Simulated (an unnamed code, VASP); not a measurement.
TeWSe in VASP and in the unnamed code

```
CELL_PARAMETERS angstrom
3.34122 0.00000 0.00000
-1.67061 2.89358 0.00000
0.00000 0.00000 32.00000
ATOMIC_POSITIONS crystal
W 0.00000 0.00000 0.50336
Se 0.33333 0.66667 0.55503
Te 0.66667 0.33333 0.44161
```

The cell was built by a generator and needn't be a form met in nature.

Alike in both runs: functional PBE; dispersion D3(BJ); k mesh 12 × 12 × 1; occupations gaussian, width 0.01 eV; no spin polarisation.

The unnamed code relaxed the structure, and its values are those at the end. VASP's run is a single point on that final structure, the one shown.

```csv
,VASP,unnamed code
version,VASP 6.6.1,unnamed code
potentials or method,"VASP PAW PBE potentials, release 64 (W_sv, Se, Te)","scalar-relativistic, plane waves, PAW"
plane-wave cutoff (eV),520,420
valence electrons in the cell,26,46
```

|  | VASP | unnamed code | unnamed code less VASP |
| --- | --- | --- | --- |
| gap on the k mesh at the Fermi level (eV) | 0.17 | 0.17 | 0.000 |
| least direct gap on the mesh (eV) | 0.37 | 0.37 | -0.001 |
| rms of the force components (eV/Å) | 0.017 | 0.002 | -0.0149 |

The two sets of potentials don't hold the same shells in valence.

Caveats: spin-orbit coupling is left out, which moves the levels of the heavy elements.

Cost of the runs:

- unnamed code: 67 s of wall time on 1 thread of an Arm Neoverse V2, started by `dft run input.yaml --threads 1 --pin off --max-ram 3072MiB --backend cpu --events-out ev --progress --plain --runs-dir out`.

Each time is that of a single run on a host shared with other jobs, which can slow it. The unnamed code's time covers its whole relaxation, of 4 steps. The unnamed code was a development build.
